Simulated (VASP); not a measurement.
Computed with optB86b-vdW, VASP's PBE PAW potentials (set 64) (plane waves; VASP).

VASP ran on this input.

**KPOINTS**
```
Automatic mesh
0
Gamma
11 11 11
0 0 0
```

**INCAR**
```
# general
SYSTEM  =FeO
PREC    =Accurate
ENCUT   =520
LREAL   =.False.
LASPH   =.True.

# electronic loop
EDIFF   =1E-6
NELM    =100
ALGO    =Normal
LMAXMIX =4

# smearing
ISMEAR  =1
SIGMA   =0.1

# functional
GGA     =MK
LUSE_VDW=.True.
AGGAC   =0.0
PARAM1  =0.1234
PARAM2  =1.0

# spin
ISPIN   =2
MAGMOM  =3.3 -3.3 0.0 0.0

# ions
IBRION  =2
NSW     =60
ISIF    =3
EDIFFG  =-0.02

# output
LWAVE   =.False.
LCHARG  =.False.
LORBIT  =10
```

**POSCAR**
```
FeO
1
    4.4869452325     2.4904351823     2.4904351823
    2.4904351823     4.4869452325     2.4904351823
    2.4904351823     2.4904351823     4.4869452325
Fe O
2 2
Direct
  0.0000000000   0.0000000000   0.0000000000
  0.5000000000   0.5000000000   0.5000000000
  0.2500000000   0.2500000000   0.2500000000
  0.7500000000   0.7500000000   0.7500000000
```

POTCAR, in this order: Fe O (PBE.64 set). Program: vasp_std.

Output

**OSZICAR**
```
       N       E                     dE             d eps       ncg     rms          rms(c)
DAV:   1     0.262607096539E+03    0.26261E+03   -0.14099E+04 10656   0.191E+03
DAV:   2     0.134355923750E+02   -0.24917E+03   -0.24043E+03 10588   0.406E+02
DAV:   3    -0.253763670195E+02   -0.38812E+02   -0.36907E+02 15480   0.167E+02
DAV:   4    -0.273214926379E+02   -0.19451E+01   -0.18669E+01 14116   0.367E+01
DAV:   5    -0.273671527657E+02   -0.45660E-01   -0.45546E-01 14494   0.514E+00    0.235E+01
DAV:   6    -0.236828292932E+02    0.36843E+01   -0.62972E+01 16208   0.110E+02    0.252E+01
DAV:   7    -0.223432349978E+02    0.13396E+01   -0.10696E+01 16258   0.715E+01    0.127E+01
DAV:   8    -0.224174899065E+02   -0.74255E-01   -0.13284E+00 11452   0.102E+01    0.763E+00
DAV:   9    -0.223780657414E+02    0.39424E-01   -0.36976E-01 17650   0.130E+01    0.192E+00
DAV:  10    -0.223678646235E+02    0.10201E-01   -0.11226E-01 14722   0.882E+00    0.314E-01
DAV:  11    -0.223689074661E+02   -0.10428E-02   -0.20886E-02 16206   0.151E+00    0.933E-02
DAV:  12    -0.223689643786E+02   -0.56912E-04   -0.48742E-04 15286   0.256E-01    0.674E-02
DAV:  13    -0.223689753843E+02   -0.11006E-04   -0.12608E-04 13506   0.260E-01    0.444E-02
DAV:  14    -0.223689648685E+02    0.10516E-04   -0.44649E-05 16122   0.164E-01    0.844E-03
DAV:  15    -0.223689657477E+02   -0.87925E-06   -0.47356E-06 10504   0.213E-02
   1 F= -.22368966E+02 E0= -.22368385E+02  d E =-.223690E+02  mag=     0.0000
```

OUTCAR:
```
------------------------ aborting loop because EDIFF is reached ----------------------------------------
  FORCE on cell =-STRESS in cart. coord.  units (eV):
  Direction    XX          YY          ZZ          XY          YZ          ZX
  --------------------------------------------------------------------------------------
  Total       -0.0049713     -0.0049713     -0.0049713     -0.0762683     -0.0762683     -0.0762683
  in kB       -0.2110518     -0.2110518     -0.2110518     -3.2378869     -3.2378869     -3.2378869
  external PRESSURE =      -0.2110518 kB  Pullay stress =       0.0000000 kB
  volume of cell :       37.74
      direct lattice vectors                 reciprocal lattice vectors
     4.486945233  2.490435182  2.490435182     0.369123003 -0.131751010 -0.131751010
     2.490435182  4.486945233  2.490435182    -0.131751010  0.369123003 -0.131751010
     2.490435182  2.490435182  4.486945233    -0.131751010 -0.131751010  0.369123003
 POSITION                                       TOTAL-FORCE (eV/Angst)
 -----------------------------------------------------------------------------------
      0.00000      0.00000      0.00000        -0.000000     -0.000000      0.000000
      4.73391      4.73391      4.73391        -0.000000      0.000000     -0.000000
      2.36695      2.36695      2.36695        -0.000000     -0.000000     -0.000000
      7.10086      7.10086      7.10086         0.000000      0.000000      0.000000
 -----------------------------------------------------------------------------------
    total drift:                                0.000000     -0.000000     -0.000000
  FREE ENERGIE OF THE ION-ELECTRON SYSTEM (eV)
  ---------------------------------------------------
  free  energy   TOTEN  =       -22.3689657477 eV

  energy  without entropy=      -22.3672241532  energy(sigma->0) =      -22.36838522

 total charge

# of ion       s       p       d       tot
------------------------------------------
    1        0.306   0.391   6.171   6.868
    2        0.306   0.391   6.171   6.868
    3        1.560   3.430   0.000   4.990
    4        1.560   3.430   0.000   4.990
--------------------------------------------------
tot          3.732   7.641  12.342  23.715

 magnetization (x)

# of ion       s       p       d       tot
------------------------------------------
    1       -0.002  -0.009   3.351   3.340
    2        0.002   0.009  -3.351  -3.340
    3        0.000   0.000   0.000   0.000
    4        0.000   0.000   0.000   0.000
--------------------------------------------------
tot          0.000   0.000   0.000   0.000

 reached required accuracy - stopping structural energy minimisation
```
(Selected blocks of OUTCAR.)

The compound is FeO in the rock salt, AFM-II order structure. It was relaxed first, which changed the volume by -7 %. The start is the result of an earlier pass.
